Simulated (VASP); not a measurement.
Data:

```
CELL_PARAMETERS angstrom
      5.66425     0.00000     0.00000
      0.00000     7.90781     0.00000
      0.00000     0.00000     5.54862
ATOMIC_POSITIONS crystal
  La 0.95538 0.25000 0.01146
  La 0.04462 0.75000 0.98854
  La 0.54462 0.75000 0.51146
  La 0.45538 0.25000 0.48854
  Sc 0.50000 0.00000 0.00000
  Sc 0.00000 0.00000 0.50000
  Sc 0.00000 0.50000 0.50000
  Sc 0.50000 0.50000 0.00000
  O  0.53377 0.25000 0.89948
  O  0.46623 0.75000 0.10052
  O  0.96623 0.75000 0.39948
  O  0.03377 0.25000 0.60052
  O  0.29628 0.94648 0.70362
  O  0.70372 0.05352 0.29638
  O  0.20372 0.05352 0.20362
  O  0.79628 0.94648 0.79638
  O  0.79628 0.55352 0.79638
  O  0.20372 0.44648 0.20362
  O  0.70372 0.44648 0.29638
  O  0.29628 0.55352 0.70362
```

Computed with PBE GGA, VASP's PBE PAW potentials (set 64) (plane waves; VASP 6.6.1). Run with LREAL = Auto, 400 eV cut-off, 4×3×4 Γ-centred mesh, Gaussian smearing of 0.010 eV, potentials La Sc_sv O.

At this cut-off the stress carries a Pulay error, which pulls relaxed volumes low.

Q: Give the stress tensor in GPa (positive for a compressed cell).

A: 
```
11.95   0.00   0.00
 0.00  11.52   0.00
 0.00   0.00  12.50
```
The pressure is its mean diagonal, 11.99 GPa.

The structure comes from a computed database's LaScO3 entry; how it stands against other phases isn't given here. The cell was not relaxed at this level.
